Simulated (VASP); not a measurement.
Method: PBEsol GGA, VASP's PBE PAW potentials (set 64) (plane waves; VASP).

A VASP calculation is set up with these files.

KPOINTS:
```
k-points along high-symmetry lines
8
Line-mode
Reciprocal
  0.000000   0.000000   0.000000 ! GAMMA
  0.500000  -0.500000   0.500000 ! X

  0.500000  -0.500000   0.500000 ! X
  0.374857  -0.374857   0.625143 ! F_0

 -0.374857   0.374857   0.374857 ! SIGMA_0
  0.000000   0.000000   0.000000 ! GAMMA

  0.000000   0.000000   0.000000 ! GAMMA
  0.346529   0.346529  -0.346529 ! LAMBDA_0

  0.653471  -0.346529   0.346529 ! G_0
  0.500000  -0.500000   0.500000 ! X

  0.000000   0.000000   0.000000 ! GAMMA
  0.000000   0.500000   0.000000 ! R

  0.000000   0.500000   0.000000 ! R
  0.250000   0.250000   0.250000 ! W

  0.250000   0.250000   0.250000 ! W
  0.500000   0.000000   0.000000 ! S

  0.500000   0.000000   0.000000 ! S
  0.000000   0.000000   0.000000 ! GAMMA

  0.000000   0.000000   0.000000 ! GAMMA
  0.000000   0.000000   0.500000 ! T

  0.000000   0.000000   0.500000 ! T
  0.250000   0.250000   0.250000 ! W
```

### INCAR
```
SYSTEM = SiSe2
PREC = Accurate
ENCUT = 400
EDIFF = 1E-7
NELM = 100
ALGO = Normal
LREAL = .FALSE.
LASPH = .TRUE.
ISMEAR = 0
SIGMA = 0.05
GGA = PS
LMAXMIX = 4
LWAVE = .FALSE.
LCHARG = .FALSE.
LORBIT = 11
ICHARG = 11
```

POSCAR:
```
SiSe2
1
   -3.2450113961     4.5487566336     2.9325333510
    3.2450113961    -4.5487566336     2.9325333510
    3.2450113961     4.5487566336    -2.9325333510
Si Se
2 4
Direct
  0.7500000000   0.7500000000   0.0000000000
  0.2500000000   0.2500000000   0.0000000000
  0.3685238949   0.6991746575   0.0676985525
  0.6314761051   0.3008253425   0.9323014475
  0.1314761051   0.1991746575   0.3306507626
  0.8685238949   0.8008253425   0.6693492374
```

POTCAR, in this order: Si Se (PBE.64 set). Program: vasp_std. Read from the step before: CHGCAR.

What VASP printed:

File OUTCAR:
```
 ion  position               nearest neighbor table
   1  0.750  0.750  0.000-   4 2.29   5 2.29   6 2.29   3 2.29   2 2.93   2 2.93
   2  0.250  0.250  0.000-   3 2.29   5 2.29   6 2.29   4 2.29   1 2.93   1 2.93
   3  0.369  0.699  0.068-   2 2.29   1 2.29
   4  0.631  0.301  0.932-   1 2.29   2 2.29
   5  0.131  0.199  0.331-   1 2.29   2 2.29
   6  0.869  0.801  0.669-   1 2.29   2 2.29
  LATTYP: Found a body centered orthorhombic cell.
 ALAT       =     5.8650667020
 B/A-ratio  =     1.1065556663
 C/A-ratio  =     1.5511355163
 Subroutine PRICEL returns:
 Original cell was already a primitive cell.
 Subroutine GETGRP returns: Found  8 space group operations
The static configuration has the point symmetry C_2h.
 The point group associated with its full space group is D_2h.
The dynamic configuration has the point symmetry C_2h.
 Subroutine INISYM returns: Found  8 space group operations
   k-points           NKPTS =     88   k-points in BZ     NKDIM =     88   number of bands    NBANDS=     20
   number of dos      NEDOS =    301   number of ions     NIONS =      6
   total plane-waves  NPLWV =  74088
   dimension x,y,z NGX =    42 NGY =   42 NGZ =   42
   dimension x,y,z NGXF=    84 NGYF=   84 NGZF=   84
   ions per type =               2   4
   PREC   = accura    normal or accurate (medium, high low for compatibility)
...
```

### OSZICAR
```
       N       E                     dE             d eps       ncg     rms          rms(c)
DAV:   1     0.142891054873E+03    0.14289E+03   -0.10799E+04  3520   0.106E+03
DAV:   2    -0.172175852808E+02   -0.16011E+03   -0.15452E+03  4940   0.187E+02
DAV:   3    -0.290915701626E+02   -0.11874E+02   -0.11754E+02  4248   0.580E+01
DAV:   4    -0.293466100550E+02   -0.25504E+00   -0.25419E+00  4604   0.920E+00
DAV:   5    -0.293518724224E+02   -0.52624E-02   -0.52599E-02  4256   0.128E+00
DAV:   6    -0.293520815705E+02   -0.20915E-03   -0.20912E-03  4912   0.229E-01
DAV:   7    -0.293520849916E+02   -0.34212E-05   -0.34210E-05  4300   0.315E-02
DAV:   8    -0.293520851376E+02   -0.14601E-06   -0.14601E-06  4408   0.561E-03
DAV:   9    -0.293520851436E+02   -0.59122E-08   -0.58860E-08  3060   0.105E-03
   1 F= -.29352085E+02 E0= -.29352085E+02  d E =-.108664E-13
```

File OUTCAR:
```
 val. band max:        1.5784713188   @ k =   0.3927  -0.3927   0.6073

 cond. band min:       3.2033974888   @ k =   0.5000  -0.5000   0.5000



 k-point     1 :       0.0000    0.0000    0.0000
  band No.  band energies     occupation
      1     -12.8519      2.00000
      2     -11.0783      2.00000
      3     -10.7210      2.00000
      4     -10.4860      2.00000
      5      -5.9418      2.00000
      6      -4.8129      2.00000
      7      -3.5239      2.00000
      8      -2.3759      2.00000
      9      -2.3361      2.00000
     10      -1.6508      2.00000
     11      -1.4803      2.00000
     12       0.1009      2.00000
     13       0.2707      2.00000
     14       0.8752      2.00000
     15       0.9425      2.00000
     16       1.1620      2.00000
     17       4.3921      0.00000
     18       4.5062      0.00000
     19       4.8996      0.00000
     20       6.7952      0.00000

 k-point     2 :       0.0714   -0.0714    0.0714
  band No.  band energies     occupation
      1     -12.8402      2.00000
      2     -11.0785      2.00000
      3     -10.7282      2.00000
      4     -10.5069      2.00000
      5      -5.9549      2.00000
      6      -4.8004      2.00000
      7      -3.4904      2.00000
      8      -2.3576      2.00000
      9      -2.2966      2.00000
     10      -1.6120      2.00000
     11      -1.4490      2.00000
     12       0.0553      2.00000
     13       0.2387      2.00000
     14       0.8194      2.00000
     15       0.9826      2.00000
     16       1.0514      2.00000
     17       4.5165      0.00000
     18       4.5987      0.00000
     19       4.8224      0.00000
     20       6.5697      0.00000

 k-point     3 :       0.1429   -0.1429    0.1429
  band No.  band energies     occupation
      1     -12.8064      2.00000
      2     -11.0790      2.00000
      3     -10.7483      2.00000
      4     -10.5665      2.00000
      5      -5.9905      2.00000
      6      -4.7641      2.00000
...
```

The density is held fixed in this step, so its total energy and stress have no physical meaning. Without a dispersion term in the relaxation, distances and binding between the weakly bound layers, chains or molecules are unreliable, and so is what depends on them.

The structure comes from a computed database's SiSe2 entry (Ibam); how it stands against other phases isn't given here. It was relaxed first, which changed the volume by -8 %.
